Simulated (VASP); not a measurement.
# Sc3In (P4/mmm) in VASP: further runs

Runs on Sc3In. Level: PBE. Tasks: single point.

Program: VASP 6.6.1. These are calculated values, not measurements. Logs are shortened: lines on timing, memory, paths and dates and some standing lists are left out, and cuts for length are marked.

## (1) The cell of the first run

Symmetry: P4/mmm, No. 123, tetragonal system. The conventional cell has a = 4.765 Å, b = 4.765 Å, c = 4.160 Å, α = 90.00°, β = 90.00°, γ = 90.00°. Sc (site symmetry 4/mmm) has 10 Sc at 3.16 to 4.16 Å and 4 In at 3.37 Å within 4.2 Å. Sc (site symmetry mmm) has 10 Sc at 3.16 to 4.16 Å and 4 In at 3.16 Å within 4.2 Å. In (site symmetry 4/mmm) has 12 Sc at 3.16 to 3.37 Å and 2 In at 4.16 Å within 4.2 Å.

The cell was generated, and may not be a known phase.

## (2) Single point, PBE

INCAR reads:

```
SYSTEM = Sc3In
PREC = Accurate ; ENCUT = 500
EDIFF = 1E-6 ; ISMEAR = 0
SIGMA = 0.1 ; LREAL = .FALSE.
LASPH = .TRUE. ; NELM = 120
ALGO = Normal ; ISIF = 2
LWAVE = .FALSE. ; LCHARG = .FALSE.
GGA = PE ; NBANDS = 31
GGA_COMPAT = .FALSE.
```

KPOINTS reads:

```
regular mesh
0
G
  4 4 4
  0 0 0
```

POSCAR reads:

```
Sc3In
1.0
    4.7652107600      0.0000000000      0.0000000000
    0.0000000000      4.7652107600      0.0000000000
    0.0000000000      0.0000000000      4.1599059200
Sc In
3 1
Direct
    0.5000000000      0.5000000000      0.0000000000
    0.0000000000      0.5000000000      0.5000000000
    0.5000000000      0.0000000000      0.5000000000
    0.0000000000      0.0000000000      0.0000000000
```

Potentials or basis: VASP PAW PBE potentials, release 64 (Sc_sv, In_d).

On the command line:

```sh
$ cat potpaw_PBE.64/Sc_sv/POTCAR potpaw_PBE.64/In_d/POTCAR > POTCAR
$ mpirun -np 1 vasp_std > vasp.out
```

OUTCAR:

```text
SYSTEM = Sc3In
   PREC = Accurate
   ENCUT = 500
   EDIFF = 1E-6
   ISMEAR = 0
   LREAL = .FALSE.
   LASPH = .TRUE.
   NELM = 120
   ISIF = 2
   GGA = PE

 ion  position               nearest neighbor table
   1  0.500  0.500  0.000-   2 3.16   3 3.16   2 3.16   3 3.16   3 3.16   3 3.16   2 3.16   2 3.16
                             4 3.37   4 3.37   4 3.37   4 3.37
   2  0.000  0.500  0.500-   1 3.16   4 3.16   1 3.16   4 3.16   4 3.16   4 3.16   1 3.16   1 3.16
                             3 3.37   3 3.37   3 3.37   3 3.37
   3  0.500  0.000  0.500-   1 3.16   4 3.16   1 3.16   4 3.16   1 3.16   1 3.16   4 3.16   4 3.16
                             2 3.37   2 3.37   2 3.37   2 3.37
   4  0.000  0.000  0.000-   2 3.16   3 3.16   2 3.16   3 3.16   2 3.16   2 3.16   3 3.16   3 3.16
                             1 3.37   1 3.37   1 3.37   1 3.37

  LATTYP: Found a simple tetragonal cell.
 ALAT       =     4.7652107600
 C/A-ratio  =     0.8729741725

  Lattice vectors:

 A1 = (   4.7652107600,   0.0000000000,   0.0000000000)
 A2 = (   0.0000000000,   4.7652107600,   0.0000000000)
 A3 = (   0.0000000000,   0.0000000000,   4.1599059200)

Analysis of symmetry for initial positions (statically):
=====================================================================
 Subroutine PRICEL returns:
 Original cell was already a primitive cell.

 Routine SETGRP: Setting up the symmetry group for a
 simple tetragonal supercell.

 Subroutine GETGRP returns: Found 16 space group operations
 (whereof 16 operations were pure point group operations)
 out of a pool of 16 trial point group operations.

The static configuration has the point symmetry D_4h.

Analysis of symmetry for dynamics (positions and initial velocities):
=====================================================================
 Subroutine PRICEL returns:
 Original cell was already a primitive cell.

 Routine SETGRP: Setting up the symmetry group for a
 simple tetragonal supercell.

 Subroutine GETGRP returns: Found 16 space group operations
 (whereof 16 operations were pure point group operations)
 out of a pool of 16 trial point group operations.

The dynamic configuration has the point symmetry D_4h.

 Subroutine INISYM returns: Found 16 space group operations
 (whereof 16 operations are pure point group operations),
 and found     1 'primitive' translations

----------------------------------------------------------------------------------------

                                     Primitive cell

  volume of cell :      94.4600

  direct lattice vectors                    reciprocal lattice vectors
     4.765210760  0.000000000  0.000000000     0.209854307  0.000000000  0.000000000
     0.000000000  4.765210760  0.000000000     0.000000000  0.209854307  0.000000000
     0.000000000  0.000000000  4.159905920     0.000000000  0.000000000  0.240390052

  length of vectors
     4.765210760  4.765210760  4.159905920     0.209854307  0.209854307  0.240390052

  position of ions in fractional coordinates (direct lattice)
     0.500000000  0.500000000  0.000000000
     0.000000000  0.500000000  0.500000000
     0.500000000  0.000000000  0.500000000
     0.000000000  0.000000000  0.000000000

  ion indices of the primitive-cell ions
   primitive index   ion index
                 1           1
                 2           2
                 3           3
                 4           4

----------------------------------------------------------------------------------------

 KPOINTS: regular mesh

Automatic generation of k-mesh.
 Grid dimensions read from file:
 generate k-points for:    4    4    4

 Generating k-lattice:

  Cartesian coordinates                     Fractional coordinates (reciprocal lattice)
     0.052463577  0.000000000  0.000000000     0.250000000  0.000000000  0.000000000
     0.000000000  0.052463577  0.000000000     0.000000000  0.250000000  0.000000000
     0.000000000  0.000000000  0.060097513     0.000000000  0.000000000  0.250000000

  Length of vectors
     0.052463577  0.052463577  0.060097513

  Shift w.r.t. Gamma in fractional coordinates (k-lattice)
     0.000000000  0.000000000  0.000000000

 Subroutine IBZKPT returns following result:
 ===========================================

 Found     18 irreducible k-points:

 Following reciprocal coordinates:
            Coordinates               Weight
  0.000000  0.000000  0.000000      1.000000
  0.250000  0.000000  0.000000      4.000000
  0.500000  0.000000  0.000000      2.000000
  0.250000  0.250000  0.000000      4.000000
  0.500000  0.250000  0.000000      4.000000
  0.500000  0.500000  0.000000      1.000000
[... 10 lines left out ...]
  0.500000  0.250000  0.500000      4.000000
  0.500000  0.500000  0.500000      1.000000
   k-points           NKPTS =     18   k-points in BZ     NKDIM =     18   number of bands    NBANDS=     31
   number of dos      NEDOS =    301   number of ions     NIONS =      4
   total plane-waves  NPLWV =  38880
   dimension x,y,z NGX =    36 NGY =   36 NGZ =   30
   dimension x,y,z NGXF=    72 NGYF=   72 NGZF=   60
   ions per type =               3   1
   NGX,Y,Z   is equivalent  to a cutoff of  12.56, 12.56, 11.99 a.u.
   NGXF,Y,Z  is equivalent  to a cutoff of  25.12, 25.12, 23.98 a.u.
 SYSTEM =  Sc3In
   PREC   = accura    normal or accurate (medium, high low for compatibility)
   ISTART =      0    job   : 0-new  1-cont  2-samecut
   ICHARG =      2    charge: 1-file 2-atom 10-const
   ISPIN  =      1    spin polarized calculation?
   LNONCOLLINEAR =      F non collinear calculations
   LSORBIT =      F    spin-orbit coupling
   LASPH  =      T    aspherical Exc in radial PAW
   ENCUT  =  500.0 eV  36.75 Ry    6.06 a.u.   8.69  8.69  7.58*2*pi/ulx,y,z
   NELM   =    120;   NELMIN=  2; NELMDL= -5     # of ELM steps
   EDIFF  = 0.1E-05   stopping-criterion for ELM
   LREAL  =      F    real-space projection
   EDIFFG = 0.1E-04   stopping-criterion for IOM
   NSW    =      0    number of steps for IOM
   IBRION =     -1    ionic relax: 0-MD 1-quasi-New 2-CG
   NFREE  =      0    steps in history (QN), initial steepest desc. (CG)
   ISIF   =      2    stress and relaxation
   ISYM   =      2    0-nonsym 1-usesym 2-fastsym
   POTIM  = 0.5000    time-step for ionic-motion
   TEBEG  =    0.0;   TEEND  =   0.0 temperature during run
   PSTRESS=    0.0 pullay stress
   NELECT =      46.0000    total number of electrons
   NUPDOWN=      -1.0000    fix difference up-down
   EMIN   =  10.00;   EMAX   =-10.00  energy-range for DOS
   EFERMI =   0.00;   METHOD = LEGACY
   ISMEAR =     0;   SIGMA  =   0.10  broadening in eV -4-tet -1-fermi 0-gaus
   EFERMI_NEDOS =   21; number of points for ismear=-14 and -15
   IALGO  =     38    algorithm
   IMIX   =      4    mixing-type and parameters
     AMIX     =   0.40;   BMIX     =  1.00
     AMIX_MAG =   1.60;   BMIX_MAG =  1.00
  volume/ion in A,a.u.               =      23.61       159.36
  Fermi-wavevector in a.u.,A,eV,Ry     =   1.287987  2.433943 22.570853  1.658911
  Thomas-Fermi vector in A             =   2.419968
   LORBIT       =      0    0 simple, 1 ext, 2 COOP (PROOUT), +10 PAW based schemes
   GGA     = PE    functional components
   LHFCALC =     F    Hartree Fock is set to
   AEXX    =    0.0000 exact exchange contribution
   IVDW    =     0    specifies the selected vdW correction
   LEPSILON=     F    determine dielectric tensor
   LRPA    =     F    only Hartree local field effects (RPA)
 non-spin polarized calculation
 Gauss-broadening in eV      SIGMA  =   0.10
  energy-cutoff  :      500.00
  volume of cell :       94.46
 maximum number of plane-waves:      2431
 NGX is ok and might be reduce to    36
   NGX = 17   NGY = 17   NGZ = 15

 number of electron      46.0000006 magnetization

 Free energy of the ion-electron system (eV)
  ---------------------------------------------------
  ext. energy  EPLUGINS =         0.00000000
  ---------------------------------------------------
  free energy    TOTEN  =       -22.29049274 eV

  energy without entropy =      -22.25078443  energy(sigma->0) =      -22.27063858

 E-fermi :   5.1731     XC(G=0): -10.2200

 val. band max:        5.1663209597   @ k =   0.2500   0.0000   0.0000
 cond. band min:       5.1731820894   @ k =   0.5000   0.0000   0.2500
 fundamental gap:      0.0068611297
 Fermi energy:         5.1731261537

 k-point     1 :       0.0000    0.0000    0.0000
  band No.  band energies     occupation
      1     -44.4933      2.00000
      2     -44.4358      2.00000
      3     -44.4083      2.00000
      4     -23.2711      2.00000
      5     -23.2711      2.00000
      6     -23.2201      2.00000
[... 23 lines left out ...]
     30       7.6356      0.00000
     31       7.9303      0.00000

 k-point     2 :       0.2500    0.0000    0.0000
  band No.  band energies     occupation
      1     -44.4853      2.00000
      2     -44.4403      2.00000
      3     -44.4117      2.00000
      4     -23.2596      2.00000
      5     -23.2274      2.00000
      6     -23.1987      2.00000
[... 23 lines left out ...]
     30       7.7856      0.00000
     31       7.9098      0.00000

 k-point     3 :       0.5000    0.0000    0.0000
  band No.  band energies     occupation
      1     -44.4733      2.00000
      2     -44.4492      2.00000
      3     -44.4147      2.00000
      4     -23.2469      2.00000
      5     -23.1701      2.00000
      6     -23.1353      2.00000
[... 23 lines left out ...]
     30       7.3424      0.00000
     31       7.3840      0.00000

 k-point     4 :       0.2500    0.2500    0.0000
  band No.  band energies     occupation
      1     -44.4775      2.00000
      2     -44.4425      2.00000
      3     -44.4173      2.00000
      4     -23.2412      2.00000
      5     -23.1988      2.00000
      6     -23.1756      2.00000
[... 431 lines left out ...]
     30       7.4292      0.00000
     31       7.5258      0.00000

 k-point    17 :       0.5000    0.2500    0.5000
  band No.  band energies     occupation
      1     -44.4484      2.00000
      2     -44.4484      2.00000
      3     -44.4382      2.00000
      4     -23.2888      2.00000
      5     -23.2686      2.00000
      6     -23.2233      2.00000
[... 23 lines left out ...]
     30       7.5137      0.00000
     31       7.5407      0.00000

 k-point    18 :       0.5000    0.5000    0.5000
  band No.  band energies     occupation
      1     -44.4483      2.00000
      2     -44.4483      2.00000
      3     -44.4381      2.00000
      4     -23.3329      2.00000
      5     -23.2679      2.00000
      6     -23.2679      2.00000
[... 23 lines left out ...]
     30       7.4548      0.00000
     31       7.4649      0.00000

------------------------ aborting loop because EDIFF is reached ----------------------------------------

  FORCE on cell =-STRESS in cart. coord.  units (eV):
  Direction    XX          YY          ZZ          XY          YZ          ZX
  --------------------------------------------------------------------------------------
  -------------------------------------------------------------------------------------
  Total       -1.4719864     -1.4719864      1.6273793      0.0000000     -0.0000000      0.0000000
  in kB      -24.9670167    -24.9670167     27.6027041      0.0000000     -0.0000000      0.0000000
  external PRESSURE =      -7.4437765 kB  Pullay stress =       0.0000000 kB

 VOLUME and BASIS-vectors are now :
 -----------------------------------------------------------------------------
  energy-cutoff  :      500.00
  volume of cell :       94.46
      direct lattice vectors                 reciprocal lattice vectors
     4.765210760  0.000000000  0.000000000     0.209854307  0.000000000  0.000000000
     0.000000000  4.765210760  0.000000000     0.000000000  0.209854307  0.000000000
     0.000000000  0.000000000  4.159905920     0.000000000  0.000000000  0.240390052

 POSITION                                       TOTAL-FORCE (eV/Angst)
 -----------------------------------------------------------------------------------
      2.38261      2.38261      0.00000         0.000000      0.000000      0.000000
      0.00000      2.38261      2.07995         0.000000      0.000000      0.000000
      2.38261      0.00000      2.07995         0.000000      0.000000      0.000000
      0.00000      0.00000      0.00000         0.000000      0.000000      0.000000
 -----------------------------------------------------------------------------------
    total drift:                                0.000000      0.000000      0.000000

  FREE ENERGIE OF THE ION-ELECTRON SYSTEM (eV)
  ---------------------------------------------------
  free  energy   TOTEN  =       -22.2904927401 eV

  energy  without entropy=      -22.2507844260  energy(sigma->0) =      -22.27063858
```

Run time: 83 s. Hardware: 1 thread of Intel Xeon 8481C, shared host; peak memory 0.2 GiB.

Results:

```yaml
Free_energy: -22.2905 eV
Pressure: -0.7 GPa
Band_gap_on_the_k_mesh: zero (bands 23 and 24 overlap by 1.62 eV)
```

Stress tensor (GPa, compression positive):
```
-2.50  0.00  0.00
 0.00 -2.50  0.00
 0.00  0.00  2.76
```

Caveat: the k points lie up to 0.38 Å⁻¹ apart, too coarse for converged energies and pressures of a metal; spin-orbit coupling is left out, which moves the levels of the heavy elements.

## (3) Single point, PBE, collinear spin

INCAR reads:

```
ALGO = Normal
EDIFF = 1E-6
ENCUT = 500
GGA = PE
GGA_COMPAT = False
ISIF = 2
ISMEAR = 0
ISPIN = 2
LASPH = True
LCHARG = False
LMAXMIX = 4
LORBIT = 11
LREAL = False
LWAVE = False
MAGMOM = 1 1 1 0
NBANDS = 35
NELM = 200
PREC = Accurate
SIGMA = 0.1
```

KPOINTS reads:

```
k-points
0
Gamma
  4 4 4
```

POSCAR is that of step 2.

Potentials or basis: VASP PAW PBE potentials, release 64 (Sc_sv, In_d).

On the command line:

```sh
$ cat potpaw_PBE.64/Sc_sv/POTCAR potpaw_PBE.64/In_d/POTCAR > POTCAR
$ mpirun -np 1 vasp_std > vasp.out
```

OUTCAR:

```text
EDIFF = 1E-6
   ENCUT = 500
   GGA = PE
   ISIF = 2
   ISMEAR = 0
   ISPIN = 2
   LASPH = True
   LORBIT = 11
   LREAL = False
   NELM = 200
   PREC = Accurate

 ion  position               nearest neighbor table
   1  0.500  0.500  0.000-   2 3.16   3 3.16   2 3.16   3 3.16   3 3.16   3 3.16   2 3.16   2 3.16
                             4 3.37   4 3.37   4 3.37   4 3.37
   2  0.000  0.500  0.500-   1 3.16   4 3.16   1 3.16   4 3.16   4 3.16   4 3.16   1 3.16   1 3.16
[... 1595 lines left out ...]
  volume of cell :       94.46
      direct lattice vectors                 reciprocal lattice vectors
     4.765210760  0.000000000  0.000000000     0.209854307  0.000000000  0.000000000
     0.000000000  4.765210760  0.000000000     0.000000000  0.209854307  0.000000000
     0.000000000  0.000000000  4.159905920     0.000000000  0.000000000  0.240390052

 POSITION                                       TOTAL-FORCE (eV/Angst)
 -----------------------------------------------------------------------------------
      2.38261      2.38261      0.00000         0.000000      0.000000      0.000000
      0.00000      2.38261      2.07995         0.000000      0.000000      0.000000
      2.38261      0.00000      2.07995         0.000000      0.000000      0.000000
      0.00000      0.00000      0.00000         0.000000      0.000000      0.000000
 -----------------------------------------------------------------------------------
    total drift:                                0.000000      0.000000      0.000000

  FREE ENERGIE OF THE ION-ELECTRON SYSTEM (eV)
  ---------------------------------------------------
  free  energy   TOTEN  =       -22.3070116650 eV

  energy  without entropy=      -22.2780167902  energy(sigma->0) =      -22.29251423

 total charge

# of ion       s       p       d       tot
------------------------------------------
    1        2.256   6.096   1.044   9.396
    2        2.238   6.106   1.023   9.368
    3        2.238   6.106   1.023   9.368
    4        0.863   0.835   9.820  11.518
--------------------------------------------------
tot          7.596  19.143  12.910  39.649

 magnetization (x)

# of ion       s       p       d       tot
------------------------------------------
    1        0.010   0.018   0.282   0.310
    2        0.006   0.021   0.200   0.228
    3        0.006   0.021   0.200   0.228
    4       -0.007  -0.005   0.006  -0.006
--------------------------------------------------
tot          0.016   0.056   0.688   0.760
```

OSZICAR:

```text
N       E                     dE             d eps       ncg     rms          rms(c)
DAV:   1     0.769894660322E+03    0.76989E+03   -0.19806E+04  2528   0.146E+03
DAV:   2     0.447972533079E+02   -0.72510E+03   -0.70906E+03  2832   0.600E+02
DAV:   3    -0.211558370406E+02   -0.65953E+02   -0.63075E+02  3454   0.230E+02
DAV:   4    -0.244060147258E+02   -0.32502E+01   -0.31570E+01  4032   0.492E+01
DAV:   5    -0.245229161556E+02   -0.11690E+00   -0.11644E+00  4320   0.988E+00    0.129E+01
DAV:   6    -0.224330728922E+02    0.20898E+01   -0.67257E+00  3385   0.184E+01    0.431E+00
DAV:   7    -0.223221183206E+02    0.11095E+00   -0.96615E-01  3634   0.805E+00    0.209E+00
DAV:   8    -0.223157317783E+02    0.63865E-02   -0.10244E-01  3661   0.313E+00    0.103E+00
DAV:   9    -0.223078500522E+02    0.78817E-02   -0.21507E-02  3917   0.175E+00    0.526E-01
DAV:  10    -0.223065577445E+02    0.12923E-02   -0.76449E-03  3850   0.103E+00    0.220E-01
DAV:  11    -0.223068581192E+02   -0.30037E-03   -0.17718E-03  3930   0.436E-01    0.107E-01
DAV:  12    -0.223069704288E+02   -0.11231E-03   -0.45153E-04  3887   0.185E-01    0.364E-02
DAV:  13    -0.223070018124E+02   -0.31384E-04   -0.12699E-04  3750   0.861E-02    0.222E-02
DAV:  14    -0.223070104789E+02   -0.86665E-05   -0.40309E-05  3652   0.421E-02    0.119E-02
DAV:  15    -0.223070114869E+02   -0.10079E-05   -0.70004E-06  3139   0.173E-02    0.689E-03
DAV:  16    -0.223070116650E+02   -0.17816E-06   -0.13687E-06  2004   0.935E-03
   1 F= -.22307012E+02 E0= -.22292514E+02  d E =-.289949E-01  mag=     1.1773
```

Wall time 3.2 min (1 thread of Intel Xeon 8481C, shared host); peak memory 0.26 GiB.

What came out:

```
Free energy                                           : -22.3070 eV
Pressure                                              : -0.6 GPa
Net moment                                            : 1.18 μB per cell
Site moments                                          : Sc +0.31, +0.23 (each value once); In -0.01 μB
Valence electrons inside the program's atomic spheres : Sc 9.40, 9.37 (each value once); In 11.52
```

Caveat: the k points lie up to 0.38 Å⁻¹ apart; spin-orbit coupling is left out, which moves the levels of the heavy elements.
